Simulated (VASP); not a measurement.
# Lattice of CdS (Greenockite) across functionals and dispersion corrections, part 2 of 3

Aim: relax CdS (Greenockite) at several levels and hold each cell against experiment. LASPH is on for some levels and off for others; the table marks which. The start is a cell from a database of measured crystal structures.

VASP 6.6.1, plane waves and PAW; the level of theory is named at each step.

So far. Step 2 (Relaxation with LDA): It ends with forces under 0.001 eV/Å and a pressure of 0.00 GPa. The volume lies -4.1 % from that of the database's start, part of which can be the thermal and zero-point expansion of its experiment. LDA is known to overbind. The conventional cell has a = 4.087 and c = 6.664 Å.

The database entry behind the starting cell differs from later determinations by our own check (about 0.35 % long), so it need not match the best structure at ambient conditions.

### Step 3. Relaxation with PBE

This step: PBE; plane waves and PAW (Cd, S) (VASP 6.6.1).

PBE, the usual starting point, adds the gradient of the density.

Input file INCAR:

```
SYSTEM = CdS
PREC = Accurate
ENCUT = 520
EDIFF = 1E-06
NELM = 100
ISMEAR = -1
SIGMA = 0.05
LREAL = .FALSE.
ALGO = Normal
GGA = PE
NBANDS = 24
LORBIT = 11
LWAVE = .FALSE.
LCHARG = .FALSE.
KPAR = 4
IBRION = 2
NSW = 60
ISIF = 3
EDIFFG = -0.01
```

Input file POSCAR:

```
CdS
1.0
    4.1500000000      0.0000000000      0.0000000000
   -2.0750000000      3.5940054257      0.0000000000
    0.0000000000      0.0000000000      6.7370000000
Cd S
2 2
Direct
    0.3333333333      0.6666666667      0.0000000000
    0.6666666667      0.3333333333      0.5000000000
    0.3333333333      0.6666666667      0.3750000000
    0.6666666667      0.3333333333      0.8750000000
```

Input file KPOINTS:

```
Automatic mesh
0
Gamma
7 7 4
0 0 0
```

PAW data sets: Cd and S (PBE family, release 64).

Launch:

```console
> mpirun -np 4 vasp_std
```

The program printed:

```text
[banner, memory and clock lines left out]
running    4 mpi-ranks, on    1 nodes
 distrk:  each k-point on    1 cores,    4 groups
 distr:  one band on    1 cores,    1 groups

 POSCAR found type information on POSCAR CdS
 POSCAR found :  2 types and       4 ions
 LDA part: xc-table for (Slater+PW92), standard interpolation
 POSCAR, INCAR and KPOINTS ok, starting setup
 FFT: planning ... GRIDC
 FFT: planning ... GRID_SOFT
 FFT: planning ... GRID
 WAVECAR not read
 entering main loop
       N       E                     dE             d eps       ncg     rms          rms(c)
DAV:   1     0.249844306138E+03    0.24984E+03   -0.17814E+04  1152   0.138E+03
DAV:   2    -0.707313741381E+00   -0.25055E+03   -0.24335E+03  1352   0.338E+02
DAV:   3    -0.132351985832E+02   -0.12528E+02   -0.12487E+02  1440   0.772E+01
DAV:   4    -0.133534827682E+02   -0.11828E+00   -0.11826E+00  1360   0.741E+00
DAV:   5    -0.133556927936E+02   -0.22100E-02   -0.22099E-02  1480   0.959E-01    0.112E+01
DAV:   6    -0.122881599508E+02    0.10675E+01   -0.22177E+00  1512   0.154E+01    0.884E+00
DAV:   7    -0.122710980898E+02    0.17062E-01   -0.80769E-01  1344   0.497E+00    0.399E+00
DAV:   8    -0.122674866960E+02    0.36114E-02   -0.10678E-01  1288   0.335E+00    0.546E-01
DAV:   9    -0.122658479521E+02    0.16387E-02   -0.18843E-02  1456   0.175E+00    0.164E-01
DAV:  10    -0.122660263810E+02   -0.17843E-03   -0.14953E-03  1336   0.405E-01    0.117E-01
DAV:  11    -0.122661245485E+02   -0.98168E-04   -0.20948E-04  1432   0.101E-01    0.105E-01
DAV:  12    -0.122661716062E+02   -0.47058E-04   -0.15467E-04  1248   0.659E-02    0.247E-02
DAV:  13    -0.122661753951E+02   -0.37889E-05   -0.15191E-05  1448   0.292E-02    0.690E-03
DAV:  14    -0.122661760822E+02   -0.68711E-06   -0.30454E-06  1072   0.171E-02
   1 F= -.12266176E+02 E0= -.12266176E+02  d E =-.122662E+02
 curvature:   0.00 expect dE= 0.000E+00 dE for cont linesearch  0.000E+00
 trial: gam= 0.00000 g(F)=  0.931E-03 g(S)=  0.841E-01 ort = 0.000E+00 (trialstep = 0.100E+01)
 search vector abs. value=  0.850E-01
 bond charge predicted
       N       E                     dE             d eps       ncg     rms          rms(c)
DAV:   1    -0.132476459968E+02   -0.98147E+00   -0.21584E+01  1168   0.488E+01    0.846E+00
DAV:   2    -0.124094218832E+02    0.83822E+00   -0.20962E+00  1264   0.178E+01    0.298E+00
DAV:   3    -0.123155437715E+02    0.93878E-01   -0.21448E-01  1280   0.414E+00    0.263E+00
DAV:   4    -0.122968790256E+02    0.18665E-01   -0.20427E-02  1232   0.984E-01    0.716E-01
DAV:   5    -0.122948946312E+02    0.19844E-02   -0.52364E-03  1424   0.728E-01    0.145E-01
DAV:   6    -0.122949736754E+02   -0.79044E-04   -0.71661E-04  1208   0.248E-01    0.756E-02
DAV:   7    -0.122949902245E+02   -0.16549E-04   -0.31383E-05  1384   0.338E-02    0.219E-02
DAV:   8    -0.122949875804E+02    0.26441E-05   -0.54997E-06  1352   0.258E-02    0.853E-03
DAV:   9    -0.122949882384E+02   -0.65799E-06   -0.57571E-07   928   0.495E-03
   2 F= -.12294988E+02 E0= -.12294988E+02  d E =-.288122E-01
[...]
3 F= -.12297883E+02 E0= -.12297883E+02  d E =-.317069E-01
[...]
4 F= -.12297869E+02 E0= -.12297869E+02  d E =-.316928E-01
 curvature:  -0.38 expect dE=-0.202E-04 dE for cont linesearch -0.563E-06
 ZBRENT: accuracy reached
 trial: gam=-0.00355 g(F)=  0.477E-04 g(S)=  0.549E-05 ort = 0.355E-03 (trialstep = 0.949E+00)
 search vector abs. value=  0.517E-04
 bond charge predicted
       N       E                     dE             d eps       ncg     rms          rms(c)
DAV:   1    -0.122979041264E+02   -0.35869E-04   -0.12525E-02  1160   0.681E-01    0.488E-02
DAV:   2    -0.122979047787E+02   -0.65233E-06   -0.20373E-04  1368   0.102E-01    0.164E-02
DAV:   3    -0.122979009861E+02    0.37926E-05   -0.55462E-06  1328   0.188E-02    0.107E-02
DAV:   4    -0.122979000270E+02    0.95907E-06   -0.30466E-06  1160   0.132E-02
   5 F= -.12297900E+02 E0= -.12297900E+02  d E =-.311800E-04
 trial-energy change:   -0.000031  1 .order   -0.000032   -0.000049   -0.000015
 step:   1.3838(harm=  1.3838)  dis= 0.00103  next Energy=   -12.297905 (dE=-0.359E-04)
 reached required accuracy - stopping structural energy minimisation
```

It took 21 s on 4 MPI ranks of Intel Xeon 6975P-C (Granite Rapids), shared host; peak memory 0.93 GiB; 78 s of CPU time.

OUTCAR, selected parts (step 3):

```text
 Found     24 irreducible k-points:

   NELECT =      36.0000    total number of electrons

 E-fermi :   1.4591

 k-point     1 :       0.0000    0.0000    0.0000
  band No.  band energies     occupation
    ...
     14       0.1897      2.00000
     15       0.1897      2.00000
     16       0.8344      1.99999
     17       0.8777      1.99998
     18       0.8777      1.99998
     19       1.9762      0.00006
     20       3.6179      0.00000
     21       7.3631      0.00000
     22       7.3631      0.00000
     23       7.6416      0.00000
    ...

 k-point     2 :       0.1429   -0.0000    0.0000
  band No.  band energies     occupation
    ...
     14      -0.5248      2.00000
     15      -0.0834      2.00000
     16      -0.0311      2.00000
     17       0.7013      2.00000
     18       0.7488      2.00000
     19       2.9098      0.00000
     20       4.2901      0.00000
     21       6.7792      0.00000
     22       7.6347      0.00000
     23       7.7588      0.00000
    ...

  Total        0.0342721      0.0342721      0.0280949      0.0000000      0.0000000      0.0000000
  in kB        0.5248198      0.5248198      0.4302258      0.0000000      0.0000000      0.0000000
  external PRESSURE =       0.4932884 kB  Pullay stress =       0.0000000 kB

  energy-cutoff  :      520.00
  volume of cell :      104.63
      direct lattice vectors                 reciprocal lattice vectors
     4.200746203  0.000000000  0.000000000     0.238052944  0.137439931 -0.000000000
    -2.100373102  3.637952927 -0.000000000     0.000000000  0.274879862  0.000000000
     0.000000000  0.000000000  6.846324949    -0.000000000  0.000000000  0.146063765

 POSITION                                       TOTAL-FORCE (eV/Angst)
 -----------------------------------------------------------------------------------
     -0.00000      2.42530      6.84306        -0.000000     -0.000000     -0.007551
      2.10037      1.21265      3.41989        -0.000000      0.000000     -0.007551
     -0.00000      2.42530      2.57064         0.000000     -0.000000      0.007551
      2.10037      1.21265      5.99380         0.000000      0.000000      0.007551
 -----------------------------------------------------------------------------------
    total drift:                               -0.000000      0.000000     -0.000180

  FREE ENERGIE OF THE ION-ELECTRON SYSTEM (eV)
  ---------------------------------------------------
  free  energy   TOTEN  =       -12.2979000270 eV

  energy  without entropy=      -12.2978996162  energy(sigma->0) =      -12.29789982

 total charge
# of ion       s       p       d       tot
------------------------------------------
    1        0.415   0.296   9.565  10.276
    2        0.415   0.296   9.565  10.276
    3        1.325   2.382   0.000   3.707
    4        1.325   2.382   0.000   3.707
--------------------------------------------------
tot          3.481   5.355  19.129  27.965

[... 9 parts as in an earlier step ...]

[... 5 further parts left out ...]
```

Relaxation path:

```
step  energy less that of the first step (eV)  largest force (eV/Å)  pressure (GPa)  volume (Å³)
   1                                   0.0000                0.0695            2.41       100.48
   2                                  -0.0288                0.0022           -0.68       106.08
   3                                  -0.0317                0.0147           -0.01       104.73
   4                                  -0.0317                0.0157            0.00       104.64
   5                                  -0.0317                0.0076            0.05       104.63
```

| conventional cell, symmetrised | before | after | change |
| --- | --- | --- | --- |
| a (Å) | 4.150 | 4.201 | +1.2 % |
| b (Å) | 4.150 | 4.201 | +1.2 % |
| c (Å) | 6.737 | 6.846 | +1.6 % |
| volume (Å³/atom) | 25.12 | 26.16 | +4.1 % |

Final coordinates:

```xyz
4
Lattice="4.2007 0.0000 0.0000 -2.1004 3.6380 0.0000 0.0000 0.0000 6.8463" Properties=species:S:1:pos:R:3 pbc="T T T"
Cd    0.0000    2.4253   -0.0033
Cd    2.1004    1.2127    3.4199
S     0.0000    2.4253    2.5706
S     2.1004    1.2127    5.9938
```

This step gave:

- free energy (TOTEN): -12.30 eV
- Fermi energy: 1.459 eV
- pressure: 0.04933 GPa
- SCF cycles over all ionic steps: 38
- gap on the k-mesh: 1.099 eV
- least direct gap on the k-mesh: 1.099 eV

It ends at 26.16 Å³/atom, +4.1 % from the start, with 0.05 GPa left. The conventional cell has a = 4.201 and c = 6.846 Å.

### Step 4. Relaxation with r2SCAN

This step: r2SCAN; plane waves and PAW (Cd, S) (VASP 6.6.1).

r2SCAN adds the kinetic-energy density, costs more than a GGA and is run with LASPH.

INCAR: that of step 3 with these lines changed.

```diff
@@ -9,3 +9,4 @@
 ALGO = Normal
-GGA = PE
+METAGGA = R2SCAN
+LASPH = .TRUE.
 NBANDS = 24
```

POSCAR is that of step 3.

KPOINTS is that of step 3.

Launch:

```console
> mpirun -np 4 vasp_std
```

The program printed:

```text
[banner, memory and clock lines left out]
running    4 mpi-ranks, on    1 nodes
[...]
[... a notice as in an earlier step ...]

 LDA part: xc-table for (None), standard interpolation
 POSCAR, INCAR and KPOINTS ok, starting setup
[...]
entering main loop
       N       E                     dE             d eps       ncg     rms          rms(c)
DAV:   1     0.199335950124E+03    0.19934E+03   -0.18126E+04  1152   0.141E+03
DAV:   2    -0.568124411874E+02   -0.25615E+03   -0.24853E+03  1352   0.343E+02
DAV:   3    -0.696203401057E+02   -0.12808E+02   -0.12766E+02  1440   0.793E+01
DAV:   4    -0.697365096855E+02   -0.11617E+00   -0.11615E+00  1368   0.750E+00
[...]
DAV:  12    -0.593762081755E+02   -0.29463E-04   -0.12999E-04  1416   0.149E-01    0.587E-02
DAV:  13    -0.593762215913E+02   -0.13416E-04   -0.80357E-05  1336   0.608E-02    0.225E-02
DAV:  14    -0.593762210313E+02    0.55994E-06   -0.63018E-06  1392   0.306E-02
   1 F= -.59376221E+02 E0= -.59376221E+02  d E =-.593762E+02
[... from here on, the cycles between the ionic steps are left out ...]
   2 F= -.59381242E+02 E0= -.59381242E+02  d E =-.502105E-02
   3 F= -.59382130E+02 E0= -.59382130E+02  d E =-.590850E-02
   4 F= -.59382128E+02 E0= -.59382128E+02  d E =-.590656E-02
   5 F= -.59382185E+02 E0= -.59382185E+02  d E =-.572565E-04
 trial-energy change:   -0.000057  1 .order   -0.000058   -0.000088   -0.000028
 step:   1.3874(harm=  1.3874)  dis= 0.00140  next Energy=   -59.382192 (dE=-0.644E-04)
 reached required accuracy - stopping structural energy minimisation
```

The job ended after 70 s (4 MPI ranks; peak memory 1 GiB).

Parts of OUTCAR (step 4):

```text
  Total        0.0032967      0.0032967     -0.0381480      0.0000000      0.0000000      0.0000000
  in kB        0.0517155      0.0517155     -0.5984218      0.0000000      0.0000000      0.0000000
  external PRESSURE =      -0.1649969 kB  Pullay stress =       0.0000000 kB

 POSITION                                       TOTAL-FORCE (eV/Angst)
 -----------------------------------------------------------------------------------
     -0.00000      2.40612      6.78676        -0.000000     -0.000000     -0.008333
      2.08376      1.20306      3.39161        -0.000000     -0.000000     -0.008333
     -0.00000      2.40612      2.54990         0.000000      0.000000      0.008333
      2.08376      1.20306      5.94506         0.000000      0.000000      0.008333
 -----------------------------------------------------------------------------------
    total drift:                               -0.000000      0.000000     -0.007556

  FREE ENERGIE OF THE ION-ELECTRON SYSTEM (eV)
  ---------------------------------------------------
  free  energy   TOTEN  =       -59.3821848499 eV

  energy  without entropy=      -59.3821848465  energy(sigma->0) =      -59.38218485

[... 2 parts as in an earlier step ...]

[... 2 further parts left out ...]
[key lines of the parts left out:]
E-fermi :   1.6414
```

The PAW data sets were made with PBE, which is usual practice but a small mismatch for other functionals.

Relaxation path:

| step | energy less that of the first step (eV) | largest force (eV/Å) | pressure (GPa) | volume (Å³) |
| --- | --- | --- | --- | --- |
| 1 | 0.0000 | 0.0726 | 1.01 | 100.48 |
| 2 | -0.0050 | 0.0023 | -0.40 | 102.81 |
| 3 | -0.0059 | 0.0205 | -0.02 | 102.14 |
| 4 | -0.0059 | 0.0194 | -0.04 | 102.18 |
| 5 | -0.0060 | 0.0083 | -0.02 | 102.14 |

```
conventional cell, symmetrised  before  after  change
                         a (Å)   4.150  4.168  +0.4 %
                         b (Å)   4.150  4.168  +0.4 %
                         c (Å)   6.737  6.790  +0.8 %
              volume (Å³/atom)   25.12  25.53  +1.6 %
```

The relaxed structure:

```cif
data_structure
_symmetry_space_group_name_H-M 'P 1'
_symmetry_Int_Tables_number 1
_cell_length_a 4.1675
_cell_length_b 4.1675
_cell_length_c 6.7903
_cell_angle_alpha 90.000
_cell_angle_beta 90.000
_cell_angle_gamma 120.000
_cell_volume 102.14
loop_
_atom_site_label
_atom_site_type_symbol
_atom_site_fract_x
_atom_site_fract_y
_atom_site_fract_z
_atom_site_occupancy
Cd1 Cd 0.33333 0.66667 0.99948 1
Cd2 Cd 0.66667 0.33333 0.49948 1
S3 S 0.33333 0.66667 0.37552 1
S4 S 0.66667 0.33333 0.87552 1
```

It ends at 25.53 Å³/atom, +1.6 % from the start, with -0.02 GPa left. The conventional cell has a = 4.168 and c = 6.790 Å.

### Step 5. Relaxation with PBE + D3(BJ)

This step: PBE with D3(BJ); plane waves and PAW (Cd, S) (VASP 6.6.1).

A dispersion term adds the long-range attraction that semilocal functionals lack. D3 with Becke-Johnson damping keeps a finite attraction at short range.

INCAR: that of step 4 with these lines changed.

```diff
@@ -9,4 +9,4 @@
 ALGO = Normal
-METAGGA = R2SCAN
-LASPH = .TRUE.
+GGA = PE
+IVDW = 12
 NBANDS = 24
```

POSCAR is that of step 4.

KPOINTS is that of step 4.

Launch:

```console
> mpirun -np 4 vasp_std
```

The program printed:

```text
[... set-up lines as in an earlier step ...]
 entering main loop
       N       E                     dE             d eps       ncg     rms          rms(c)
[... 14 cycles as in an earlier step ...]
   1 F= -.13475358E+02 E0= -.13475358E+02  d E =-.134754E+02
[...]
N       E                     dE             d eps       ncg     rms          rms(c)
DAV:   1    -0.122891803380E+02   -0.23005E-01   -0.71780E-01  1160   0.674E+00    0.940E-01
DAV:   2    -0.122775771747E+02    0.11603E-01   -0.40891E-02  1352   0.222E+00    0.360E-01
DAV:   3    -0.122756250828E+02    0.19521E-02   -0.35794E-03  1336   0.491E-01    0.275E-01
DAV:   4    -0.122750880772E+02    0.53701E-03   -0.79357E-04  1368   0.212E-01    0.552E-02
DAV:   5    -0.122750623748E+02    0.25702E-04   -0.12990E-04  1368   0.115E-01    0.323E-02
DAV:   6    -0.122750618097E+02    0.56514E-06   -0.13729E-05  1384   0.288E-02    0.169E-02
DAV:   7    -0.122750617547E+02    0.54987E-07   -0.15711E-06   816   0.136E-02
   2 F= -.13476636E+02 E0= -.13476636E+02  d E =-.127801E-02
 trial-energy change:   -0.001278  1 .order   -0.001281   -0.003223    0.000662
 step:   0.8296(harm=  0.8296)  dis= 0.00270  next Energy=   -13.476695 (dE=-0.134E-02)
[...]
N       E                     dE             d eps       ncg     rms          rms(c)
DAV:   1    -0.122742329631E+02    0.82885E-03   -0.20659E-02  1152   0.114E+00    0.159E-01
DAV:   2    -0.122738878131E+02    0.34515E-03   -0.11878E-03  1368   0.376E-01    0.598E-02
DAV:   3    -0.122738327604E+02    0.55053E-04   -0.10756E-04  1344   0.842E-02    0.453E-02
DAV:   4    -0.122738228862E+02    0.98742E-05   -0.22109E-05  1360   0.355E-02    0.939E-03
DAV:   5    -0.122738232396E+02   -0.35346E-06   -0.36201E-06  1176   0.198E-02
   3 F= -.13476690E+02 E0= -.13476690E+02  d E =-.133152E-02
[...]
reached required accuracy - stopping structural energy minimisation
```

Wall time 14 s (4 MPI ranks); peak memory 0.98 GiB; 53 s of CPU time.

From OUTCAR (step 5):

```text
 Edisp (eV)   -1.20157

 Edisp (eV)   -1.20287

  Total      -0.00779    -0.00779    -0.00765     0.00000     0.00000     0.00000
  in kB      -0.12364    -0.12364    -0.12136     0.00000     0.00000     0.00000
  external pressure =       -0.12 kB  Pullay stress =        0.00 kB

 POSITION                                       TOTAL-FORCE (eV/Angst)
 -----------------------------------------------------------------------------------
     -0.00000      2.39634      6.76399        -0.000000     -0.000000     -0.005939
      2.07529      1.19817      3.38064        -0.000000      0.000000     -0.005939
     -0.00000      2.39634      2.54023         0.000000      0.000000      0.005939
      2.07529      1.19817      5.92358         0.000000      0.000000      0.005939
 -----------------------------------------------------------------------------------
    total drift:                               -0.000000     -0.000000     -0.001012

  FREE ENERGIE OF THE ION-ELECTRON SYSTEM (eV)
  ---------------------------------------------------
  free  energy   TOTEN  =       -13.4766896104 eV

  energy  without entropy=      -13.4766894299  energy(sigma->0) =      -13.47668952

[... 2 parts as in an earlier step ...]

[... 2 further parts left out ...]
[key lines of the parts left out:]
E-fermi :   1.7916
```

Step by step:

```
step  energy less that of the first step (eV)  largest force (eV/Å)  pressure (GPa)  volume (Å³)
   1                                   0.0000                0.0674            0.25       100.48
   2                                  -0.0013                0.0061           -0.09       101.05
   3                                  -0.0013                0.0059           -0.01       100.95
```

| conventional cell, symmetrised | before | after | change |
| --- | --- | --- | --- |
| a (Å) | 4.150 | 4.151 | +0.0 % |
| b (Å) | 4.150 | 4.151 | +0.0 % |
| c (Å) | 6.737 | 6.767 | +0.4 % |
| volume (Å³/atom) | 25.12 | 25.24 | +0.5 % |

The relaxed structure:

```xyz
4
Lattice="4.1506 0.0000 0.0000 -2.0753 3.5945 0.0000 0.0000 0.0000 6.7667" Properties=species:S:1:pos:R:3 pbc="T T T"
Cd    0.0000    2.3963   -0.0027
Cd    2.0753    1.1982    3.3806
S     0.0000    2.3963    2.5402
S     2.0753    1.1982    5.9236
```

It ends at 25.24 Å³/atom, +0.5 % from the start, with -0.01 GPa left. The conventional cell has a = 4.151 and c = 6.767 Å. Against plain PBE, the dispersion term moves a by -1.2 % and c by -1.2 %.

(Part 2 of 3 ends here.)

[Lines on the potential files, build, host, timing and source positions are cut from VASP's logs without a mark.]

[Logs are printed without paths, hosts, clocks, repeated set-up lines and the standing remarks that a program may print on its own settings, such as how far it seeks lower states.]

[Hosts, paths, dates, database ids (printed as entryN), source tags and the programs' standing remarks are cut or masked in the printed files.]

[A measured line is paired with the nearest computed mode of its activity, which favours agreement.]

[In band tables of VASP the shares of atoms and orbitals are scaled to a sum of 1 inside the atoms' spheres.]
